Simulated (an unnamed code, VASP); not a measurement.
**Cross-check of Sn2TeO (CuAu-ordered zincblende type (invented)) between VASP and the unnamed code**

Wanted: the spread between two codes on one cell, functional and k mesh. The cell is generated by rule, not measured, and may not be a known phase. The two relaxations start from unlike cells of this crystal (the structure described is the unnamed code's start), so only their ends are compared.

Calculated with the unnamed code; plane waves, with VASP 6.6.1 beside it; PBE.

### 1. Starting point

The structure is tetragonal, space group P-4m2 (No. 115). The conventional cell has a = 4.090 Å, b = 4.090 Å, c = 5.784 Å, α = 90.00°, β = 90.00°, γ = 90.00°. Nearest to O lie 4 Sn at 2.50 Å. Nearest to Te lie 4 Sn at 2.50 Å. Nearest to Sn lie 2 Te at 2.50 Å and 2 O at 2.50 Å. Farther neighbours and most contacts between anions are not listed.

Structure file:

```cif
data_structure
_symmetry_space_group_name_H-M 'P 1'
_symmetry_Int_Tables_number 1
_cell_length_a 4.0898
_cell_length_b 4.0898
_cell_length_c 5.7839
_cell_angle_alpha 90.000
_cell_angle_beta 90.000
_cell_angle_gamma 90.000
_cell_volume 96.75
loop_
_atom_site_label
_atom_site_type_symbol
_atom_site_fract_x
_atom_site_fract_y
_atom_site_fract_z
_atom_site_occupancy
O1 O 0.00000 0.00000 0.00000 1
Te2 Te 0.50000 0.50000 0.50000 1
Sn3 Sn 0.00000 0.50000 0.25000 1
Sn4 Sn 0.50000 0.00000 0.75000 1
```

### 2. The unnamed code: relaxation of cell and atoms, PBE

The unnamed code runs on its default PAW (the set named soft_2) files.

The relaxed volume is the usual yardstick between codes: in a stiff, nearly cubic crystal its relative difference is about their pressure difference at one cell divided by the bulk modulus.

Contents of input.yaml:

```yaml
crystal:
  lattice:
    - [4.08983, 0.0, 0.0]
    - [0.0, 4.08983, 0.0]
    - [0.0, 0.0, 5.78389]
  atoms:
    - { symbol: O, position: [0.0, 0.0, 0.0] }
    - { symbol: Te, position: [0.5, 0.5, 0.5] }
    - { symbol: Sn, position: [0.0, 0.5, 0.25] }
    - { symbol: Sn, position: [0.5, 0.0, 0.75] }
kpoints:
  mp_grid: { grid: [6, 6, 4] }
hamiltonian:
  xc: pbe
scf:
  occupations: { method: gaussian, width: 0.1 }
output:
  forces: true
  stress: true
  eigenvalues: true
relax:
  adjacent_minimum: "off"
  f_tol: 0.05
  max_steps: 80
  cell: { stress_tol: 0.5 }
```

The run is started by

```
dft run input.yaml --threads 2 --pin off --max-ram 5120MiB --backend cpu --events-out ev --progress --plain --runs-dir out
```

Numbers of over 12 decimals in the logs are rounded to 6 here.

Log:

```text
The last accepted step is kept in <dir> (removed where the run ends without a failure and the disk answers)
Engine: dft, x86_64-unknown-linux-gnu
Pseudopotentials: kind: paw
Pseudopotential: O, paw, valence charge 6, recommended cutoff 420 eV (normal), O.paw
Pseudopotential: Te, paw, valence charge 16, recommended cutoff 420 eV (normal), Te.paw
Pseudopotential: Sn, paw, valence charge 14, recommended cutoff 420 eV (normal), Sn.paw
Functional definition: PBE
  parameter kappa = 0.804
  parameter beta = 0.066725
  exchange = pbe_x(kappa = kappa, mu = beta*pi^2/3)
  correlation = pbe_c(beta = beta)
Crystal: 4 atoms, lattice volume = 96.745 Å³
Basis set: ecut = 420 eV, 1891 PW (Γ), exchange–correlation on 60×60×80 points (8 copies of the dense FFT grid, shifted against one another)
Bands: 30, of which v1, the nominal top of the filled ones, is band 25 counted from 1 (24 counted from 0)
Symmetry: 8 space group operations
Space group: P-4m2 (ITA 115), of the structure as read, at distance tolerance 4.6e-5 Å
k-points: 30 of 144 (time reversal used)
Non-local potential: O, projectors of the file, l = 0: 2, l = 1: 2, l = 2: 1
Non-local potential: Te, projectors of the file, l = 0: 2, l = 1: 2, l = 2: 2, l = 3: 2
Non-local potential: Sn, projectors of the file, l = 0: 2, l = 1: 2, l = 2: 2, l = 3: 2
PAW form: soft (Blöchl's): semilocal exchange-correlation on the pseudo side does not see the compensation charge
PAW one-centre angular grid: O, 110 points (default); XC on 64 Gauss nodes
PAW one-centre angular grid: Te, 590 points (default); XC on 64 Gauss nodes
PAW one-centre angular grid: Sn, 590 points (default); XC on 64 Gauss nodes
Initial density: superposition of atomic densities (neutral atoms: chi_scale 0, normalization atom), corrected by the library's trained network
Initial wavefunctions: pseudopotential atomic-orbital guess
Functional: x = pbe(κ = 0.804, μ = 0.219515), c = pbe(β = 0.066725)
SCF iter   1: F=—  HF=-19590.079439 eV  |F-HF|=—  |Δ(HF+E_count)|=         —  Δρ=8.55e-3  dr2=7.81e-2  ethr=1.77e-3  ⟨swp⟩=6.8  Hψ=4449  notcnv=0
preconditioner: auto → LDOS  [metal: Δε(μ)=0.056 eV  Ē_g=16.860 eV  σ=0.100 eV  W_gap=0.31  n_scr=28 (ndim 8)  ℏωp=23.9 eV  f_vac=0.033  D(μ)=2.84/eV (n_scr^D=20)  β→1.0]
SCF iter   2: F=—  HF=-19590.071834 eV  |F-HF|=—  |Δ(HF+E_count)|=   7.60e-3  Δρ=2.22e-3  dr2=6.46e-3  ethr=1.56e-4  ⟨swp⟩=2.0  Hψ=1319  notcnv=0
SCF iter   3: F=—  HF=-19590.071210 eV  |F-HF|=—  |Δ(HF+E_count)|=   6.24e-4  Δρ=1.19e-3  dr2=1.66e-3  ethr=1.29e-5  ⟨swp⟩=2.4  Hψ=1407  notcnv=0
SCF iter   4: F=—  HF=-19590.071012 eV  |F-HF|=—  |Δ(HF+E_count)|=   1.98e-4  Δρ=3.42e-4  dr2=1.71e-4  ethr=3.32e-6  ⟨swp⟩=2.4  Hψ=1474  notcnv=0
SCF iter   5: F=—  HF=-19590.070965 eV  |F-HF|=—  |Δ(HF+E_count)|=   4.64e-5  Δρ=9.90e-5  dr2=1.20e-5  ethr=3.41e-7  ⟨swp⟩=2.0  Hψ=1494  notcnv=0
SCF iter   6: F=—  HF=-19590.070913 eV  |F-HF|=—  |Δ(HF+E_count)|=   5.21e-5  Δρ=3.81e-5  dr2=2.88e-6  ethr=2.40e-8  ⟨swp⟩=2.0  Hψ=1497  notcnv=0
SCF iter   7: F=-19590.070913 eV  HF=-19590.070913 eV  |F-HF|=2.00e-8  |Δ(HF+E_count)|=   5.71e-7  Δρ=8.09e-6  dr2=9.62e-8  ethr=2.00e-10  ⟨swp⟩=7.2  Hψ=4945  notcnv=0
SCF 1 converged in 7 iterations: F = -19590.070913 eV  dr2 = 9.62e-8
  greatest PAW one-centre occupation: 0.998 electrons in one spin orbital (limit 2), on the Te atom at site 1 (counted from 0), in its partial waves of l = 2
relax step   1: F+E_penalty+E_count = -19590.07091273 eV  Δ(F+E_penalty+E_count) = +0.000e0 eV  max|allowed force component| = 6.611e0 eV/Å  Δτ_max = 0.0000 Å  P = +25.070 GPa  Ω = 96.745 Å³  (7 SCF iters, dr2 threshold 1.00e-7 eV, accepted)
[...]
relax step   7: F+E_penalty+E_count = -19595.07112134 eV  Δ(F+E_penalty+E_count) = -1.783e-2 eV  max|allowed force component| = 1.143e-1 eV/Å  Δτ_max = 0.0360 Å  P = -0.175 GPa  Ω = 116.677 Å³  energy of the carried Pulay correction = -1.904e-2 eV  (5 SCF iters, dr2 threshold 4.00e-7 eV, accepted)
[...]
relax step   8: F+E_penalty+E_count = -19595.09034545 eV  Δ(F+E_penalty+E_count) = -1.922e-2 eV  max|allowed force component| = 2.003e-2 eV/Å  Δτ_max = 0.0554 Å  P = -0.258 GPa  Ω = 116.208 Å³  energy of the carried Pulay correction = -1.863e-2 eV  (6 SCF iters, dr2 threshold 4.00e-7 eV, accepted)
[...]
relax step   9: F+E_penalty+E_count = -19595.09616825 eV  Δ(F+E_penalty+E_count) = -5.823e-3 eV  max|allowed force component| = 2.669e-3 eV/Å  Δτ_max = 0.0386 Å  P = -0.102 GPa  Ω = 115.127 Å³  energy of the carried Pulay correction = -1.769e-2 eV  (7 SCF iters, accepted)
[...]
relax step  10: F+E_penalty+E_count = -19595.14131728 eV  Δ(F+E_penalty+E_count) = -4.515e-2 eV  max|allowed force component| = 7.888e-4 eV/Å  Δτ_max = 0.0000 Å  P = +0.350 GPa  Ω = 115.127 Å³  stress off target by 4.69e-1 GPa  SCF on the basis re-selected at this cell (its energy is not comparable with the rows above)  (6 SCF iters)
basis re-selected at this cell: Δ(F+E_penalty+E_count) = -4.515e-2 eV, ΔP = +0.452 GPa vs the last step (what re-selecting the basis moved, of the pressure what is left beyond the Pulay correction that the steps carried, after the strain that the cell walked since its last selection, with what the two solves' SCF thresholds leave and, on support functions, any second-order correction that the steps lacked; it is no m [...]
SCF converged after 6 iterations
Free energy (F): -19595.141317 eV
Harris-Foulkes:  -19595.141317 eV  (|F-HF|=1.31e-10)
Internal energy: -19595.136506 eV  (E = F + TS)
E sigma→0 (E₀):  -19595.138911 eV
Entropy (-TS):   -0.004812 eV (-1.203 meV/atom)
Fermi energy:    7.397738 eV
--- Per-component energies (eV) ---
  E_band       = -544.546015
  E_kinetic    = 723.406048
  E_local      = -4012.966226  (includes V_loc(G=0)·N_el)
  E_nonlocal   = -327.764836
  E_hartree    = 2289.320108
  E_xc         = -963.226306
  E_vxc        = -389.526953  (∫ρ·V_xc dr)
  E_paw        = -13086.790083  (= ΣΔE_a)
  E_vpaw       = -1116.335562  (= ΣTr[D̂ρ^β])
  E_aug_tail   = 0.002166  (compensation charges beyond the density's cutoff)
  E_ewald      = -4217.117376
  E_smearing   = -0.004812  (= −TS)
  E_closure    = 0.000000  (closes the sum)
  Σ components = -19595.141317   (vs F -19595.141317, Δ=0.00e0)
--- Forces (eV/Å), atoms counted from 1 ---
  atom   1  O     -0.00000000     0.00000000    -0.00000000
  atom   2  Te    -0.00000000     0.00000000    -0.00000000
  atom   3  Sn     0.00000000    -0.00000000    -0.00078878
  atom   4  Sn     0.00000000     0.00000000     0.00078878
  max |Σ_I F_I| component: 1.53e-16 eV/Å
--- Stress (GPa, compression-positive) ---
        0.468930      -0.000000      -0.000000
       -0.000000       0.468930       0.000000
       -0.000000       0.000000       0.110990
  P = ⅓ Tr σ = 0.3496 GPa (3.496 kbar)
--- Band table (eV; the first three rows and the last of 30) ---
  k-point 0: bands = [... 21 lower, 5.0925, 5.7724, 5.7724, 6.0976, 8.4196, 10.3277, 10.3277, 10.7238, ... 1 higher]
  k-point 1: bands = [... 21 lower, 5.2938, 5.7316, 5.7316, 6.2680, 8.3952, 9.8466, 9.8466, 9.9838, ... 1 higher]
  k-point 2: bands = [... 21 lower, 5.5284, 5.6878, 5.6878, 6.4891, 8.6023, 9.0949, 9.5370, 9.5370, ... 1 higher]
  k-point 29: bands = [... 21 lower, 3.5746, 3.8430, 7.1695, 7.1695, 9.2685, 9.3593, 10.2717, 10.9920, ... 1 higher]
--- Relaxed structure (9 steps of the walk, 8 accepted, 1 SCFs on fresh bases) ---
  F+E_penalty+E_count = -19595.14131728 eV   max|allowed force component| = 7.888e-4 eV/Å   (the final SCF, on the basis selected at the relaxed cell)
  cell:  # Å, volume = 115.1270 Å³
    - [4.441249, 0, 0]
    - [0, 4.441249, 0.0]
    - [0, 0.0, 5.836696]
  atoms:
    - { symbol: O, position: [0, 0, -1.1996932693926109e-18] }
    - { symbol: Te, position: [0.5, 0.5, 0.5] }
    - { symbol: Sn, position: [0, 0.5, 0.132238] }
    - { symbol: Sn, position: [0.5, 0, 0.867762] }
```

Run time: 31 s. Hardware: 2 threads of Intel Xeon Platinum 8488C (Sapphire Rapids), shared host; peak memory 0.48 GiB.

### 3. VASP: relaxation of cell and atoms, PBE

Its own start cell and the same functional, mesh and smearing now go to VASP, with its own data sets.

Lines of VASP's logs that name or quote its potential files are left out.

Contents of INCAR:

```
SYSTEM = Sn2TeO
PREC = Accurate
ENCUT = 600
EDIFF = 1E-07
NELM = 120
ISMEAR = 0
SIGMA = 0.1
LREAL = .FALSE.
ALGO = Normal
GGA = PE
NBANDS = 26
LORBIT = 11
LWAVE = .FALSE.
LCHARG = .FALSE.
ISIF = 3
IBRION = 2
NSW = 80
EDIFFG = -0.005
LASPH = .TRUE.
GGA_COMPAT = .FALSE.
NELMIN = 4
KPAR = 2
```

Contents of POSCAR:

```
Sn2TeO
1.0
    4.7947103047      0.0000000000      0.0000000000
    0.0000000000      4.7947103047      0.0000000000
    0.0000000000      0.0000000000      4.5115340843
O Te Sn
1 1 2
Direct
    0.0000000000      0.0000000000      0.0000000000
    0.5000000000      0.5000000000      0.5000000000
    0.0000000000      0.5000000000      0.0172897262
    0.5000000000      0.0000000000      0.9827104466
```

Contents of KPOINTS:

```
Automatic mesh
0
Gamma
6 6 4
0 0 0
```

Potentials, in the order of the species: O, Te and Sn_d (PBE family, release 64).

The run is started by

```
mpirun -np 2 vasp_std
```

Log:

```text
[banner, memory and clock lines left out]
running    2 mpi-ranks, on    1 nodes
 distrk:  each k-point on    1 cores,    2 groups
 distr:  one band on    1 cores,    1 groups

 POSCAR found type information on POSCAR O TeSn
 POSCAR found :  3 types and       4 ions
 LDA part: xc-table for (Slater+PW92), standard interpolation
 POSCAR, INCAR and KPOINTS ok, starting setup
 FFT: planning ... GRIDC
 FFT: planning ... GRID_SOFT
 FFT: planning ... GRID
 WAVECAR not read
 entering main loop
       N       E                     dE             d eps       ncg     rms          rms(c)
DAV:   1     0.373447359985E+03    0.37345E+03   -0.21042E+04  1580   0.216E+03
DAV:   2     0.361249516600E+02   -0.33732E+03   -0.33043E+03  1592   0.512E+02
DAV:   3    -0.172019882060E+02   -0.53327E+02   -0.52124E+02  1952   0.172E+02
DAV:   4    -0.202814955840E+02   -0.30795E+01   -0.30561E+01  1752   0.412E+01
DAV:   5    -0.203640402214E+02   -0.82545E-01   -0.82439E-01  2064   0.729E+00    0.999E+00
DAV:   6    -0.178920543684E+02    0.24720E+01   -0.12656E+01  2282   0.377E+01    0.608E+00
DAV:   7    -0.177540207145E+02    0.13803E+00   -0.37420E+00  1624   0.906E+00    0.310E+00
DAV:   8    -0.177282003774E+02    0.25820E-01   -0.37786E-01  1680   0.341E+00    0.110E+00
DAV:   9    -0.177203769884E+02    0.78234E-02   -0.70983E-02  2302   0.180E+00    0.329E-01
DAV:  10    -0.177207983051E+02   -0.42132E-03   -0.17605E-02  1820   0.870E-01    0.125E-01
DAV:  11    -0.177210055056E+02   -0.20720E-03   -0.17380E-03  1898   0.243E-01    0.443E-02
DAV:  12    -0.177210930274E+02   -0.87522E-04   -0.28382E-04  1764   0.120E-01    0.130E-02
DAV:  13    -0.177210971933E+02   -0.41659E-05   -0.50749E-05  1834   0.456E-02    0.158E-02
DAV:  14    -0.177210964348E+02    0.75855E-06   -0.30699E-05  2066   0.318E-02    0.620E-03
DAV:  15    -0.177210962284E+02    0.20635E-06   -0.35262E-06  2000   0.131E-02    0.343E-03
DAV:  16    -0.177210962589E+02   -0.30503E-07   -0.70302E-07  1482   0.484E-03
   1 F= -.17721096E+02 E0= -.17719471E+02  d E =-.177211E+02
[... from here on, the cycles between the ionic steps are left out ...]
   2 F= -.17721200E+02 E0= -.17719619E+02  d E =-.103642E-03
   3 F= -.17721200E+02 E0= -.17719621E+02  d E =-.103820E-03
   4 F= -.17721228E+02 E0= -.17719671E+02  d E =-.282070E-04
   5 F= -.17721240E+02 E0= -.17719705E+02  d E =-.397024E-04
   6 F= -.17721240E+02 E0= -.17719707E+02  d E =-.398836E-04
   7 F= -.17721248E+02 E0= -.17719718E+02  d E =-.791702E-05
   8 F= -.17721310E+02 E0= -.17719788E+02  d E =-.699120E-04
   9 F= -.17721352E+02 E0= -.17719845E+02  d E =-.112455E-03
  10 F= -.17721422E+02 E0= -.17719943E+02  d E =-.182037E-03
  11 F= -.17721492E+02 E0= -.17720060E+02  d E =-.252204E-03
  12 F= -.17721503E+02 E0= -.17720070E+02  d E =-.109134E-04
 ZBRENT: can't locate minimum, use default step
 trial-energy change:   -0.000011  1 .order   -0.000010   -0.000011   -0.000009
 step:   0.8903(harm=  1.1939)  dis= 0.00274  next Energy=   -17.721523 (dE=-0.308E-04)
 bond charge predicted
       N       E                     dE             d eps       ncg     rms          rms(c)
DAV:   1    -0.177215188853E+02   -0.15866E-04   -0.44048E-02  2050   0.133E+00    0.869E-02
DAV:   2    -0.177215531891E+02   -0.34304E-04   -0.18235E-03  1874   0.321E-01    0.358E-02
DAV:   3    -0.177215283617E+02    0.24827E-04   -0.17009E-04  2278   0.129E-01    0.230E-02
DAV:   4    -0.177215210518E+02    0.73099E-05   -0.30719E-05  2130   0.573E-02    0.999E-03
DAV:   5    -0.177215215084E+02   -0.45658E-06   -0.25077E-06  1904   0.107E-02    0.530E-03
DAV:   6    -0.177215220833E+02   -0.57487E-06   -0.65111E-07  1554   0.558E-03    0.163E-03
DAV:   7    -0.177215222554E+02   -0.17210E-06   -0.16584E-07   904   0.292E-03    0.562E-04
DAV:   8    -0.177215221413E+02    0.11405E-06   -0.28093E-08   802   0.188E-03    0.175E-04
DAV:   9    -0.177215221296E+02    0.11768E-07   -0.68836E-09   798   0.855E-04
  13 F= -.17721522E+02 E0= -.17720084E+02  d E =-.299631E-04
 curvature:  -4.43 expect dE=-0.189E-04 dE for cont linesearch -0.165E-05
 trial: gam= 0.00469 g(F)=  0.441E-06 g(S)=  0.383E-05 ort = 0.126E-04 (trialstep = 0.356E+00)
 search vector abs. value=  0.440E-05
 reached required accuracy - stopping structural energy minimisation
```

(Part 1 of 2 ends here.)

[Lines on the potential files, build, host, timing and source positions are cut from VASP's logs without a mark.]

[Logs are printed without paths, hosts, clocks, repeated set-up lines and the standing remarks that a program may print on its own settings, such as how far it seeks lower states.]

[Hosts, paths, dates, database ids (printed as entryN), source tags and the programs' standing remarks are cut or masked in the printed files.]

[VASP runs that did not converge can be left out without a line of their own.]
